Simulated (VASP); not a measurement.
# Si (P6/mmm) in VASP: notebook

Runs on Si. Level: BLYP. Tasks: single point, relaxation of cell and atoms.

Program: VASP 6.6.1. These are calculated values, not measurements. Logs are shortened: lines on timing, memory, paths and dates and some standing lists are left out, and cuts for length are marked.

## 1. Starting point

It takes space group P6/mmm (No. 191, hexagonal). The conventional cell has a = 4.705 Å, b = 4.705 Å, c = 2.605 Å, α = 90.00°, β = 90.00°, γ = 120.00°. Si (site symmetry 6/mmm) has 2 Si at 2.60 Å as nearest neighbours. Around Si (site symmetry -6m2) lie 5 Si at 2.60 to 2.72 Å.

This isn't the form of Si at room conditions, which is diamond.

## 2. Single point, BLYP

INCAR reads:

```
SYSTEM = Si
PREC = Accurate ; ENCUT = 520
EDIFF = 1E-7 ; ISMEAR = -1
SIGMA = 0.1 ; LREAL = .False.
LASPH = .True. ; NELM = 60
ALGO = Normal ; ISIF = 2
LWAVE = .False. ; LCHARG = .False.
GGA = B5 ; ALDAX = 1.0
AGGAX = 1.0 ; AGGAC = 1.0
ALDAC = 0.0 ; NBANDS = 13
```

KPOINTS reads:

```
Automatic mesh
0
Gamma
  10 10 16
  0 0 0
```

POSCAR reads:

```
Si
1.0
    4.7054527174      0.0000000000      0.0000000000
   -2.3527263587      4.0750415896      0.0000000000
    0.0000000000      0.0000000000      2.6049323034
Si
3
Direct
    1.0000000000      1.0000000000      0.0000000000
    0.3333333333      0.6666666667      0.5000000000
    0.6666666667      0.3333333333      0.5000000000
```

Potentials or basis: VASP PAW PBE potentials, release 64 (Si).

Command:

```bash
cat potpaw_PBE.64/Si/POTCAR > POTCAR
mpirun -np 1 vasp_std > vasp.out
```

OUTCAR:

```text
SYSTEM = Si
   PREC = Accurate
   ENCUT = 520
   EDIFF = 1E-7
   ISMEAR = -1
   LREAL = .False.
   LASPH = .True.
   NELM = 60
   ISIF = 2
   GGA = B5

 ion  position               nearest neighbor table
   1  0.000  0.000  0.000-   2 3.01   3 3.01   2 3.01   3 3.01   3 3.01   3 3.01   2 3.01   2 3.01
                             3 3.01   3 3.01   2 3.01   2 3.01
   2  0.333  0.667  0.500-   3 2.72   3 2.72   3 2.72   1 3.01   1 3.01   1 3.01   1 3.01   1 3.01
                             1 3.01
   3  0.667  0.333  0.500-   2 2.72   2 2.72   2 2.72   1 3.01   1 3.01   1 3.01   1 3.01   1 3.01
                             1 3.01

  LATTYP: Found a hexagonal cell.
 ALAT       =     4.7054527174
 C/A-ratio  =     0.5535986567

  Lattice vectors:

 A1 = (   4.7054527174,   0.0000000000,   0.0000000000)
 A2 = (  -2.3527263587,   4.0750415896,   0.0000000000)
 A3 = (   0.0000000000,   0.0000000000,   2.6049323034)

Analysis of symmetry for initial positions (statically):
=====================================================================
 Subroutine PRICEL returns:
 Original cell was already a primitive cell.

 Routine SETGRP: Setting up the symmetry group for a
 hexagonal supercell.

 Subroutine GETGRP returns: Found 24 space group operations
 (whereof 24 operations were pure point group operations)
 out of a pool of 24 trial point group operations.

The static configuration has the point symmetry D_6h.

Analysis of symmetry for dynamics (positions and initial velocities):
=====================================================================
 Subroutine PRICEL returns:
 Original cell was already a primitive cell.

 Routine SETGRP: Setting up the symmetry group for a
 hexagonal supercell.

 Subroutine GETGRP returns: Found 24 space group operations
 (whereof 24 operations were pure point group operations)
 out of a pool of 24 trial point group operations.

The dynamic configuration has the point symmetry D_6h.

 Subroutine INISYM returns: Found 24 space group operations
 (whereof 24 operations are pure point group operations),
 and found     1 'primitive' translations

----------------------------------------------------------------------------------------

                                     Primitive cell

  volume of cell :      49.9494

  direct lattice vectors                    reciprocal lattice vectors
     4.705452717  0.000000000  0.000000000     0.212519403  0.122698134  0.000000000
    -2.352726359  4.075041590  0.000000000     0.000000000  0.245396268  0.000000000
     0.000000000  0.000000000  2.604932303     0.000000000  0.000000000  0.383887135

  length of vectors
     4.705452717  4.705452717  2.604932303     0.245396268  0.245396268  0.383887135

  position of ions in fractional coordinates (direct lattice)
     0.000000000  0.000000000  0.000000000
     0.333333333  0.666666667  0.500000000
     0.666666667  0.333333333  0.500000000

  ion indices of the primitive-cell ions
   primitive index   ion index
                 1           1
                 2           2
                 3           3

----------------------------------------------------------------------------------------

 KPOINTS: Automatic mesh

Automatic generation of k-mesh.
 Grid dimensions read from file:
 generate k-points for:   10   10   16

 Generating k-lattice:

  Cartesian coordinates                     Fractional coordinates (reciprocal lattice)
     0.021251940  0.012269813  0.000000000     0.100000000  0.000000000  0.000000000
     0.000000000  0.024539627  0.000000000     0.000000000  0.100000000  0.000000000
     0.000000000  0.000000000  0.023992946     0.000000000  0.000000000  0.062500000

  Length of vectors
     0.024539627  0.024539627  0.023992946

  Shift w.r.t. Gamma in fractional coordinates (k-lattice)
     0.000000000  0.000000000  0.000000000

 Subroutine IBZKPT returns following result:
 ===========================================

 Found    126 irreducible k-points:

 Following reciprocal coordinates:
            Coordinates               Weight
  0.000000  0.000000  0.000000      1.000000
  0.100000  0.000000  0.000000      6.000000
  0.200000  0.000000  0.000000      6.000000
  0.300000  0.000000  0.000000      6.000000
  0.400000  0.000000  0.000000      6.000000
  0.500000  0.000000  0.000000      3.000000
[... 16 lines left out ...]
  0.300000  0.100000  0.062500     24.000000
  0.400000  0.100000  0.062500     24.000000
 [... further k-points ...]
   k-points           NKPTS =    126   k-points in BZ     NKDIM =    126   number of bands    NBANDS=     13
   number of dos      NEDOS =    301   number of ions     NIONS =      3
   total plane-waves  NPLWV =  25920
   dimension x,y,z NGX =    36 NGY =   36 NGZ =   20
   dimension x,y,z NGXF=    72 NGYF=   72 NGZF=   40
   ions per type =               3
   NGX,Y,Z   is equivalent  to a cutoff of  12.72, 12.72, 12.76 a.u.
   NGXF,Y,Z  is equivalent  to a cutoff of  25.44, 25.44, 25.53 a.u.
 SYSTEM =  Si
   PREC   = accura    normal or accurate (medium, high low for compatibility)
   ISTART =      0    job   : 0-new  1-cont  2-samecut
   ICHARG =      2    charge: 1-file 2-atom 10-const
   ISPIN  =      1    spin polarized calculation?
   LNONCOLLINEAR =      F non collinear calculations
   LSORBIT =      F    spin-orbit coupling
   LASPH  =      T    aspherical Exc in radial PAW
   ENCUT  =  520.0 eV  38.22 Ry    6.18 a.u.   8.75  8.75  4.84*2*pi/ulx,y,z
   NELM   =     60;   NELMIN=  2; NELMDL= -5     # of ELM steps
   EDIFF  = 0.1E-06   stopping-criterion for ELM
   LREAL  =      F    real-space projection
   EDIFFG = 0.1E-05   stopping-criterion for IOM
   NSW    =      0    number of steps for IOM
   IBRION =     -1    ionic relax: 0-MD 1-quasi-New 2-CG
   NFREE  =      0    steps in history (QN), initial steepest desc. (CG)
   ISIF   =      2    stress and relaxation
   ISYM   =      2    0-nonsym 1-usesym 2-fastsym
   POTIM  = 0.5000    time-step for ionic-motion
   TEBEG  =    0.0;   TEEND  =   0.0 temperature during run
   PSTRESS=    0.0 pullay stress
   NELECT =      12.0000    total number of electrons
   NUPDOWN=      -1.0000    fix difference up-down
   EMIN   =  10.00;   EMAX   =-10.00  energy-range for DOS
   EFERMI =   0.00;   METHOD = LEGACY
   ISMEAR =    -1;   SIGMA  =   0.10  broadening in eV -4-tet -1-fermi 0-gaus
   EFERMI_NEDOS =   21; number of points for ismear=-14 and -15
   IALGO  =     38    algorithm
   IMIX   =      4    mixing-type and parameters
     AMIX     =   0.40;   BMIX     =  1.00
     AMIX_MAG =   1.60;   BMIX_MAG =  1.00
  volume/ion in A,a.u.               =      16.65       112.36
  Fermi-wavevector in a.u.,A,eV,Ry     =   1.017713  1.923199 14.092092  1.035740
  Thomas-Fermi vector in A             =   2.151129
   LORBIT       =      0    0 simple, 1 ext, 2 COOP (PROOUT), +10 PAW based schemes
   GGA     = B5    functional components
   LHFCALC =     F    Hartree Fock is set to
   AEXX    =    0.0000 exact exchange contribution
   IVDW    =     0    specifies the selected vdW correction
   LEPSILON=     F    determine dielectric tensor
   LRPA    =     F    only Hartree local field effects (RPA)
 non-spin polarized calculation
  energy-cutoff  :      520.00
  volume of cell :       49.95
 maximum number of plane-waves:      1368
 NGX is ok and might be reduce to    36
   NGX = 17   NGY = 17   NGZ =  9

 number of electron      11.9999999 magnetization

 Free energy of the ion-electron system (eV)
  ---------------------------------------------------
  ext. energy  EPLUGINS =         0.00000000
  ---------------------------------------------------
  free energy    TOTEN  =       -11.55142767 eV

  energy without entropy =      -11.50545128  energy(sigma->0) =      -11.52843948

 E-fermi :   8.7407     XC(G=0):  -9.9523

 val. band max:        8.7220852838   @ k =   0.5000   0.0000   0.5000
 cond. band min:       8.7522600356   @ k =   0.3000   0.3000   0.1875
 fundamental gap:      0.0301747518
 Fermi energy:         8.7406820059

 k-point     1 :       0.0000    0.0000    0.0000
  band No.  band energies     occupation
      1      -4.3049      2.00000
      2       2.7447      2.00000
      3       2.9600      2.00000
      4       4.9724      2.00000
      5       4.9724      2.00000
      6       5.0331      2.00000
      7       5.0331      2.00000
      8      15.1460      0.00000
      9      16.7608      0.00000
     10      17.3065      0.00000
     11      17.3065      0.00000
     12      19.9043      0.00000
     13      19.9734      0.00000

 k-point     2 :       0.1000    0.0000    0.0000
  band No.  band energies     occupation
      1      -4.2187      2.00000
      2       2.2128      2.00000
      3       2.5410      2.00000
      4       4.2598      2.00000
      5       4.9504      2.00000
      6       5.9072      2.00000
      7       6.3110      2.00000
      8      15.2181      0.00000
      9      16.2220      0.00000
     10      16.9049      0.00000
     11      17.0726      0.00000
     12      19.7398      0.00000
     13      19.9406      0.00000

 k-point     3 :       0.2000    0.0000    0.0000
  band No.  band energies     occupation
      1      -3.9605      2.00000
      2       1.0259      2.00000
      3       2.0448      2.00000
      4       3.6811      2.00000
      5       5.7939      2.00000
      6       6.9692      2.00000
      7       8.0587      1.99782
      8      14.6940      0.00000
      9      15.4339      0.00000
     10      15.7835      0.00000
     11      17.1707      0.00000
     12      19.2058      0.00000
     13      19.6560      0.00000
[... 305 lines left out ...]
 k-point    23 :       0.3000    0.1000    0.0625
  band No.  band energies     occupation
      1      -3.1064      2.00000
      2      -0.5810      2.00000
      3       0.9763      2.00000
      4       3.9446      2.00000
      5       6.9894      2.00000
      6       9.6792      0.00017
      7      11.0731      0.00000
      8      11.6285      0.00000
      9      14.0608      0.00000
     10      14.5377      0.00000
     11      16.6851      0.00000
     12      17.8046      0.00000
     13      18.4302      0.00000

 k-point    24 :       0.4000    0.1000    0.0625
  band No.  band energies     occupation
      1      -2.4265      2.00000
      2      -1.5790      2.00000
      3       0.8134      2.00000
      4       3.7839      2.00000
      5       8.4040      1.93329
      6       9.9616      0.00001
      7      11.0568      0.00000
      8      12.5642      0.00000
      9      12.8535      0.00000
     10      15.0078      0.00000
     11      15.9548      0.00000
     12      16.5740      0.00000
     13      17.9688      0.00000

 [... further k-points ...]

------------------------ aborting loop because EDIFF is reached ----------------------------------------

  FORCE on cell =-STRESS in cart. coord.  units (eV):
  Direction    XX          YY          ZZ          XY          YZ          ZX
  --------------------------------------------------------------------------------------
  -------------------------------------------------------------------------------------
  Total        0.1761520      0.1761520     -0.2715047      0.0000000     -0.0000000      0.0000000
  in kB        5.6502587      5.6502587     -8.7087942      0.0000000     -0.0000000      0.0000000
  external PRESSURE =       0.8639078 kB  Pullay stress =       0.0000000 kB

 VOLUME and BASIS-vectors are now :
 -----------------------------------------------------------------------------
  energy-cutoff  :      520.00
  volume of cell :       49.95
      direct lattice vectors                 reciprocal lattice vectors
     4.705452717  0.000000000  0.000000000     0.212519403  0.122698134  0.000000000
    -2.352726359  4.075041590  0.000000000     0.000000000  0.245396268  0.000000000
     0.000000000  0.000000000  2.604932303     0.000000000  0.000000000  0.383887135

 POSITION                                       TOTAL-FORCE (eV/Angst)
 -----------------------------------------------------------------------------------
      0.00000      0.00000      0.00000         0.000000      0.000000     -0.000000
     -0.00000      2.71669      1.30247        -0.000000      0.000000     -0.000000
      2.35273      1.35835      1.30247         0.000000      0.000000      0.000000
 -----------------------------------------------------------------------------------
    total drift:                                0.000000     -0.000000     -0.000000

  FREE ENERGIE OF THE ION-ELECTRON SYSTEM (eV)
  ---------------------------------------------------
  free  energy   TOTEN  =       -11.5514276737 eV

  energy  without entropy=      -11.5054512774  energy(sigma->0) =      -11.52843948
```

Wall time 48 s (1 thread of AMD EPYC 9R45 (Zen 5), shared host); peak memory 0.17 GiB.

What came out:

```yaml
Free_energy: -11.5514 eV
Pressure: 0.1 GPa
Band_gap_on_the_k_mesh: none (metal or under the smearing width)
```

Caveat: the PAW data sets were made with another functional, which shifts forces and pressure a little.

## 3. Relaxation of cell and atoms, BLYP

This run uses another cell than the first one, of 15.02 Å³/atom, 0.902 times its volume.

INCAR reads:

```
SYSTEM = Si
PREC = Accurate ; ENCUT = 600
EDIFF = 1E-6 ; ISMEAR = -1
SIGMA = 0.1 ; LREAL = .FALSE.
LASPH = .TRUE. ; NELM = 100
ALGO = Normal ; ISIF = 3
LWAVE = .FALSE. ; LCHARG = .FALSE.
GGA = B5 ; ALDAX = 1.0
AGGAX = 1.0 ; AGGAC = 1.0
ALDAC = 0.0 ; IBRION = 2
NSW = 80 ; EDIFFG = -0.01
```

KPOINTS reads:

```
regular mesh
0
G
  8 8 12
  0 0 0
```

POSCAR reads:

```
Si
1.0
    4.3942991671      0.0000000000      0.0000000000
   -2.1971495836      3.8055747106      0.0000000000
    0.0000000000      0.0000000000      2.6937053894
Si
3
Direct
    0.0000000000      0.0000000000      0.0000000000
    0.3333333333      0.6666666667      0.5000000000
    0.6666666667      0.3333333333      0.5000000000
```

Potentials or basis: VASP PAW PBE potentials, release 64 (Si).

Command:

```bash
cat potpaw_PBE.64/Si/POTCAR > POTCAR
mpirun -np 1 vasp_std > vasp.out
```

Run time: 3 min. Hardware: 1 thread of AMD EPYC 9R45 (Zen 5), shared host; peak memory 0.16 GiB.

Results (log left out):

* Free energy: -11.5676 eV
* Relaxed volume: 16.74 Å³/atom
* Relaxed cell: a = 4.714 Å, b = 4.714 Å, c = 2.609 Å, α = 90.00°, β = 90.00°, γ = 120.00°
* Space group after relaxing (to 0.05 Å): P6/mmm (No. 191)
* Energy gained by relaxing: 62.6 meV/atom
* Ionic steps: 11
* Pressure after relaxing: 0.0 GPa
* Band gap on the k mesh: none (metal or under the smearing width)

Step by step:
| step | energy change (eV) | largest force (eV/Å) | pressure (GPa) | volume (Å³) |
| --- | --- | --- | --- | --- |
| 1 | 0.0000 | 0.0000 | 7.39 | 45.05 |
| 2 | -0.1176 | 0.0000 | 0.10 | 49.71 |
| 3 | -0.1196 | 0.0000 | -0.98 | 50.68 |
| 4 | -0.1642 | 0.0000 | -1.45 | 51.22 |
| 5 | -0.1753 | 0.0000 | -1.57 | 51.47 |
| 6 | -0.1737 | 0.0000 | -1.66 | 51.92 |
| 7 | -0.1796 | 0.0000 | -1.65 | 51.65 |
| 8 | -0.1798 | 0.0000 | -1.66 | 51.69 |
| 9 | -0.1874 | 0.0000 | 0.20 | 50.08 |
| 10 | -0.1876 | 0.0000 | -0.06 | 50.29 |
| 11 | -0.1878 | 0.0000 | -0.01 | 50.21 |

Final structure:
```
Si
1.0
     4.71441    0.00000    0.00000
    -2.35720    4.08279    0.00000
     0.00000    0.00000    2.60870
Si
3
Direct
  0.00000 0.00000 0.00000
  0.33333 0.66667 0.50000
  0.66667 0.33333 0.50000
```

Levels at points of the mesh, in eV from the Fermi level:
```csv
k point,band 4,band 5,band 6,band 7,band 8,band 9
"(0.00, 0.00, 0.00)",-3.71,-3.71,-3.65,-3.65,6.42,8.05
"(0.50, 0.00, 0.00)",-5.74,0.95,1.06,2.17,2.49,4.44
"(0.00, 0.00, 0.50)",-1.08,-0.72,-0.29,-0.23,-0.23,1.16
"(0.50, 0.00, 0.50)",-4.98,-2.38,-2.10,-1.51,0.03,4.51
```

Caveat: the PAW data sets were made with another functional, which shifts forces and pressure a little.
